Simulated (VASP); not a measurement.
# Si4I in VASP: notebook

The runs below take Si4I through work function, with PBE.

Program: VASP 6.6.1. These are calculated values, not measurements. Logs are shortened: lines on timing, memory, paths and dates and some standing lists are left out, and cuts for length are marked.

### Step 1. The structure

The cell holds a slab with vacuum, 10 atoms: a = 3.867 Å, b = 3.867 Å, c = 29.181 Å, α = 90.00°, β = 90.00°, γ = 120.00°.

The cell was built by a generator and needn't be a form met in nature.

### Step 2. Work function, PBE

INCAR reads:

```
PREC = Accurate
ENCUT = 700
EDIFF = 1E-6
ISMEAR = 0
SIGMA = 0.03
LREAL = F
LASPH = T
NELM = 100
ALGO = Normal
ISIF = 2
LWAVE = F
LCHARG = T
LDIPOL = T
IDIPOL = 3
DIPOL = 0.5 0.5 0.500
GGA = PE
LVHAR = T
LVACPOTAV = T
KPAR = 4
```

KPOINTS reads:

```
Automatic mesh
0
Gamma
  8 8 1
```

POSCAR reads:

```
Si4I                                    
1.0
    3.8669407200      0.0000000000      0.0000000000
   -1.9334703100      3.3488689400      0.0000000000
    0.0000000000      0.0000000000     29.1813145400
  Si              I             
     8     2
Direct
     0.0000000000000000    0.0000000000000000    0.3247332926111784
     0.6666669999999968    0.3333330000000032    0.3511027741097477
     0.6666669999999968    0.3333330000000032    0.4323316406375802
     0.3333330000000032    0.6666669999999968    0.4594211853119863
     0.3333330000000032    0.6666669999999968    0.5405822546880142
     0.0000000000000000    0.0000000000000000    0.5676717993624203
     0.0000000000000000    0.0000000000000000    0.6488972258902524
     0.6666669999999968    0.3333330000000032    0.6752667073888218
     0.6666669999999968    0.3333330000000032    0.7597156995273125
     0.0000000000000000    0.0000000000000000    0.2402843004726875
```

Potentials or basis: VASP PAW PBE potentials, release 64 (Si, I).

Command:

```bash
> cat potpaw_PBE.64/Si/POTCAR potpaw_PBE.64/I/POTCAR > POTCAR
> mpirun -np 4 vasp_std > vasp.out
```

OUTCAR:

```text
PREC = Accurate
   ENCUT = 700
   EDIFF = 1E-6
   ISMEAR = 0
   LREAL = F
   LASPH = T
   NELM = 100
   ISIF = 2
   GGA = PE

 ion  position               nearest neighbor table
   1  0.000  0.000  0.325-   2 2.36   2 2.36   2 2.36  10 2.46
   2  0.667  0.333  0.351-   1 2.36   1 2.36   1 2.36   3 2.37
   3  0.667  0.333  0.432-   4 2.37   4 2.37   4 2.37   2 2.37
   4  0.333  0.667  0.459-   5 2.37   3 2.37   3 2.37   3 2.37
   5  0.333  0.667  0.541-   4 2.37   6 2.37   6 2.37   6 2.37
   6  0.000  0.000  0.568-   5 2.37   5 2.37   5 2.37   7 2.37
   7  0.000  0.000  0.649-   8 2.36   8 2.36   8 2.36   6 2.37
   8  0.667  0.333  0.675-   7 2.36   7 2.36   7 2.36   9 2.46
   9  0.667  0.333  0.760-   8 2.46
  10  0.000  0.000  0.240-   1 2.46

  LATTYP: Found a hexagonal cell.
 ALAT       =     3.8669407200
 C/A-ratio  =     7.5463568368

  Lattice vectors:

 A1 = (   3.8669407200,   0.0000000000,   0.0000000000)
 A2 = (  -1.9334703100,   3.3488689400,   0.0000000000)
 A3 = (   0.0000000000,   0.0000000000,  29.1813145400)

Analysis of symmetry for initial positions (statically):
=====================================================================
 Subroutine PRICEL returns:
 Original cell was already a primitive cell.

 Routine SETGRP: Setting up the symmetry group for a
 hexagonal supercell.

 Subroutine GETGRP returns: Found 12 space group operations
 (whereof  6 operations were pure point group operations)
 out of a pool of 24 trial point group operations.

The static configuration has the point symmetry C_3v.
 The point group associated with its full space group is D_3d.

Analysis of symmetry for dynamics (positions and initial velocities):
=====================================================================
 Subroutine PRICEL returns:
 Original cell was already a primitive cell.

 Routine SETGRP: Setting up the symmetry group for a
 hexagonal supercell.

 Subroutine GETGRP returns: Found 12 space group operations
 (whereof  6 operations were pure point group operations)
 out of a pool of 24 trial point group operations.

The dynamic configuration has the point symmetry C_3v.
 The point group associated with its full space group is D_3d.

 Subroutine INISYM returns: Found 12 space group operations
 (whereof  6 operations are pure point group operations),
 and found     1 'primitive' translations

----------------------------------------------------------------------------------------

                                     Primitive cell

  volume of cell :     377.8945

  direct lattice vectors                    reciprocal lattice vectors
     3.866940720  0.000000000  0.000000000     0.258602361  0.149304137  0.000000000
    -1.933470310  3.348868940  0.000000000     0.000000000  0.298608282  0.000000000
     0.000000000  0.000000000 29.181314540     0.000000000  0.000000000  0.034268504

  length of vectors
     3.866940720  3.866940731 29.181314540     0.298608283  0.298608282  0.034268504

  position of ions in fractional coordinates (direct lattice)
     0.000000000  0.000000000  0.324733293
     0.666667000  0.333333000  0.351102774
     0.666667000  0.333333000  0.432331641
     0.333333000  0.666667000  0.459421185
     0.333333000  0.666667000  0.540582255
     0.000000000  0.000000000  0.567671799
     0.000000000  0.000000000  0.648897226
     0.666667000  0.333333000  0.675266707
     0.666667000  0.333333000  0.759715700
     0.000000000  0.000000000  0.240284300

  ion indices of the primitive-cell ions
   primitive index   ion index
                 1           1
                 2           2
                 3           3
                 4           4
                 5           5
                 6           6
                 7           7
                 8           8
                 9           9
                10          10

----------------------------------------------------------------------------------------

 KPOINTS: Automatic mesh

Automatic generation of k-mesh.
 Grid dimensions read from file:
 generate k-points for:    8    8    1

 Generating k-lattice:

  Cartesian coordinates                     Fractional coordinates (reciprocal lattice)
     0.032325295  0.018663017  0.000000000     0.125000000  0.000000000  0.000000000
     0.000000000  0.037326035  0.000000000     0.000000000  0.125000000  0.000000000
     0.000000000  0.000000000  0.034268504     0.000000000  0.000000000  1.000000000

  Length of vectors
     0.037326035  0.037326035  0.034268504

  Shift w.r.t. Gamma in fractional coordinates (k-lattice)
     0.000000000  0.000000000  0.000000000

 Subroutine IBZKPT returns following result:
 ===========================================

 Found     10 irreducible k-points:

 Following reciprocal coordinates:
            Coordinates               Weight
  0.000000  0.000000  0.000000      1.000000
  0.125000 -0.000000  0.000000      6.000000
  0.250000 -0.000000  0.000000      6.000000
  0.375000  0.000000  0.000000      6.000000
  0.500000 -0.000000  0.000000      3.000000
  0.125000  0.125000  0.000000      6.000000
  0.250000  0.125000  0.000000     12.000000
  0.375000  0.125000  0.000000     12.000000
  0.250000  0.250000  0.000000      6.000000
  0.375000  0.250000  0.000000      6.000000
   k-points           NKPTS =     10   k-points in BZ     NKDIM =     10   number of bands    NBANDS=     29
   number of dos      NEDOS =    301   number of ions     NIONS =     10
   total plane-waves  NPLWV = 326592
   dimension x,y,z NGX =    36 NGY =   36 NGZ =  252
   dimension x,y,z NGXF=    72 NGYF=   72 NGZF=  504
   ions per type =               8   2
   NGX,Y,Z   is equivalent  to a cutoff of  15.48, 15.48, 14.36 a.u.
   NGXF,Y,Z  is equivalent  to a cutoff of  30.95, 30.95, 28.71 a.u.
 SYSTEM =  unknown system
   PREC   = accura    normal or accurate (medium, high low for compatibility)
   ISTART =      0    job   : 0-new  1-cont  2-samecut
   ICHARG =      2    charge: 1-file 2-atom 10-const
   ISPIN  =      1    spin polarized calculation?
   LNONCOLLINEAR =      F non collinear calculations
   LSORBIT =      F    spin-orbit coupling
   LASPH  =      T    aspherical Exc in radial PAW
   ENCUT  =  700.0 eV  51.45 Ry    7.17 a.u.   8.34  8.34 62.95*2*pi/ulx,y,z
   NELM   =    100;   NELMIN=  2; NELMDL= -5     # of ELM steps
   EDIFF  = 0.1E-05   stopping-criterion for ELM
   LREAL  =      F    real-space projection
   EDIFFG = 0.1E-04   stopping-criterion for IOM
   NSW    =      0    number of steps for IOM
   IBRION =     -1    ionic relax: 0-MD 1-quasi-New 2-CG
   NFREE  =      0    steps in history (QN), initial steepest desc. (CG)
   ISIF   =      2    stress and relaxation
   ISYM   =      2    0-nonsym 1-usesym 2-fastsym
   POTIM  = 0.5000    time-step for ionic-motion
   TEBEG  =    0.0;   TEEND  =   0.0 temperature during run
   PSTRESS=    0.0 pullay stress
   NELECT =      46.0000    total number of electrons
   NUPDOWN=      -1.0000    fix difference up-down
   EMIN   =  10.00;   EMAX   =-10.00  energy-range for DOS
   EFERMI =   0.00;   METHOD = LEGACY
   ISMEAR =     0;   SIGMA  =   0.03  broadening in eV -4-tet -1-fermi 0-gaus
   EFERMI_NEDOS =   21; number of points for ismear=-14 and -15
   IALGO  =     38    algorithm
   IMIX   =      4    mixing-type and parameters
     AMIX     =   0.40;   BMIX     =  1.00
     AMIX_MAG =   1.60;   BMIX_MAG =  1.00
  volume/ion in A,a.u.               =      37.79       255.02
  Fermi-wavevector in a.u.,A,eV,Ry     =   0.811342  1.533214  8.956386  0.658276
  Thomas-Fermi vector in A             =   1.920684
   LORBIT       =      0    0 simple, 1 ext, 2 COOP (PROOUT), +10 PAW based schemes
   GGA     = PE    functional components
   LHFCALC =     F    Hartree Fock is set to
   AEXX    =    0.0000 exact exchange contribution
   IVDW    =     0    specifies the selected vdW correction
   LEPSILON=     F    determine dielectric tensor
   LRPA    =     F    only Hartree local field effects (RPA)
 non-spin polarized calculation
 Gauss-broadening in eV      SIGMA  =   0.03
  energy-cutoff  :      700.00
  volume of cell :      377.89
 maximum number of plane-waves:     15951
 NGX is ok and might be reduce to    36
   NGX = 17   NGY = 17   NGZ =125

 number of electron      45.9999999 magnetization

 dipolmoment           0.000000      0.000000     -0.000849 electrons x Angstroem

 Free energy of the ion-electron system (eV)
  ---------------------------------------------------
  ext. energy  EPLUGINS =         0.00000000
  ---------------------------------------------------
  free energy    TOTEN  =       -46.76860282 eV

  energy without entropy =      -46.76860282  energy(sigma->0) =      -46.76860282

 E-fermi :   1.9505     XC(G=0):  -6.0588

 val. band max:        1.7963807966   @ k =   0.0000   0.0000   0.0000
 cond. band min:       2.2114490470   @ k =   0.5000  -0.0000   0.0000
 fundamental gap:      0.4150682504
 Fermi energy:         1.9505349825

 k-point     1 :       0.0000    0.0000    0.0000
  band No.  band energies     occupation
      1     -11.5954      2.00000
      2     -11.5835      2.00000
      3     -10.2657      2.00000
      4      -9.7236      2.00000
      5      -9.0052      2.00000
      6      -8.3980      2.00000
[... 21 lines left out ...]
     28       4.0684      0.00000
     29       4.1987      0.00000

 k-point     2 :       0.1250   -0.0000    0.0000
  band No.  band energies     occupation
      1     -11.4998      2.00000
      2     -11.4879      2.00000
      3     -10.0919      2.00000
      4      -9.5565      2.00000
      5      -8.8405      2.00000
      6      -8.2262      2.00000
[... 248 lines left out ...]
 k-point    10 :       0.3750    0.2500    0.0000
  band No.  band energies     occupation
      1     -10.7685      2.00000
      2     -10.7566      2.00000
      3      -7.6035      2.00000
      4      -7.4085      2.00000
      5      -7.0864      2.00000
      6      -6.2402      2.00000
[... 21 lines left out ...]
     28       4.5313      0.00000
     29       5.3619      0.00000

------------------------ aborting loop because EDIFF is reached ----------------------------------------

  FORCE on cell =-STRESS in cart. coord.  units (eV):
  Direction    XX          YY          ZZ          XY          YZ          ZX
  --------------------------------------------------------------------------------------
  -------------------------------------------------------------------------------------
  Total        3.7024611      3.7024612     -0.1231101      0.0000001      0.0000000      0.0000000
  in kB       15.6975028     15.6975032     -0.5219559      0.0000002      0.0000000      0.0000000
  external PRESSURE =      10.2910167 kB  Pullay stress =       0.0000000 kB

 VOLUME and BASIS-vectors are now :
 -----------------------------------------------------------------------------
  energy-cutoff  :      700.00
  volume of cell :      377.89
      direct lattice vectors                 reciprocal lattice vectors
     3.866940720  0.000000000  0.000000000     0.258602361  0.149304137  0.000000000
    -1.933470310  3.348868940  0.000000000     0.000000000  0.298608282  0.000000000
     0.000000000  0.000000000 29.181314540     0.000000000  0.000000000  0.034268504

 POSITION                                       TOTAL-FORCE (eV/Angst)
 -----------------------------------------------------------------------------------
      0.00000      0.00000      9.47614        -0.000000      0.000000      0.003122
      1.93347      1.11629     10.24564         0.000000     -0.000000      0.001663
      1.93347      1.11629     12.61601         0.000000      0.000000      0.001183
     -0.00000      2.23258     13.40651        -0.000000      0.000000      0.001302
     -0.00000      2.23258     15.77490        -0.000000     -0.000000     -0.001302
      0.00000      0.00000     16.56541         0.000000     -0.000000     -0.001183
      0.00000      0.00000     18.93567        -0.000000      0.000000     -0.001663
      1.93347      1.11629     19.70517         0.000000     -0.000000     -0.003122
      1.93347      1.11629     22.16950         0.000000     -0.000000     -0.004120
      0.00000      0.00000      7.01181        -0.000000     -0.000000      0.004120
 -----------------------------------------------------------------------------------
    total drift:                               -0.001157      0.000668     -0.039882

  FREE ENERGIE OF THE ION-ELECTRON SYSTEM (eV)
  ---------------------------------------------------
  free  energy   TOTEN  =       -46.7686028170 eV

  energy  without entropy=      -46.7686028170  energy(sigma->0) =      -46.76860282

 vacuum level on the upper side and lower side of the slab         6.278         6.290
```

It took 1.9 min on 4 MPI ranks of Intel Xeon Platinum 8488C (Sapphire Rapids), shared host; peak memory 0.72 GiB.

What came out:

```yaml
Free_energy: -46.7686 eV
Largest_force: 0.004 eV/Å
Band_gap_on_the_k_mesh: 0.41 eV, indirect (least direct gap 1.08 eV)
Ionisation_potential_of_the_upper_face: 4.48 eV
```

Forces on the atoms (eV/Å):
```
Si   0.000  0.000  0.003
Si   0.000  0.000  0.002
Si   0.000  0.000  0.001
Si   0.000  0.000  0.001
Si   0.000  0.000 -0.001
Si   0.000  0.000 -0.001
Si   0.000  0.000 -0.002
Si   0.000  0.000 -0.003
I    0.000  0.000 -0.004
I    0.000  0.000  0.004
```

Caveat: spin-orbit coupling is left out, which moves the levels of the heavy elements.

(Continued in part 2 of 2.)
